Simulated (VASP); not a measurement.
Consider the following.

```
CELL_PARAMETERS angstrom
      0.00000     2.88216     2.88216
      2.88216     0.00000     2.88216
      2.88216     2.88216     0.00000
ATOMIC_POSITIONS crystal
  Sn 0.00000 0.00000 0.00000
  Te 0.50000 0.50000 0.50000
```

These are LDA (Ceperley-Alder, Perdew-Zunger), VASP's LDA PAW potentials (set 64) (plane waves; VASP 6.6.1) values and carry that method's errors. Settings: 500 eV cut-off, 11×11×11 Γ-centred mesh, first-order Methfessel-Paxton smearing of 0.10 eV, potentials Sn_d Te.

Energy and stress use the plane-wave basis of the starting cell.

The ions, cell shape and volume at an external pressure of 30.0 GPa are relaxed. Which structure does the run end with?

```
CELL_PARAMETERS angstrom
      0.00000     2.81577     2.81577
      2.81577     0.00000     2.81577
      2.81577     2.81577     0.00000
ATOMIC_POSITIONS crystal
  Sn 0.00000 0.00000 0.00000
  Te 0.50000 0.50000 0.50000
```
Space group Fm-3m (225), at a tolerance of 0.03 Å.

How do energy and volume change from the first to the last step?

The energy (σ→0) changes by +250.9 meV/atom and the volume by -6.8 %, in 5 ionic steps.

```tsv
step	E(σ→0) (eV)	max force (eV/Å)	pressure (GPa)	volume (Å³)
1	-8.1786	0.000	19.92	47.88
2	-5.8375	0.000	65.12	38.18
3	-7.7175	0.000	29.31	44.87
4	-7.6883	0.000	29.83	44.71
5	-7.6767	0.000	30.09	44.65
```

The compound is SnTe in the rock salt structure, which distorts at low temperature. This run relaxes it under an external pressure of 30 GPa, where rock salt is hypothetical: real SnTe changes to other structures well below that pressure. Symmetry was kept, so distortions that lower it aren't found.
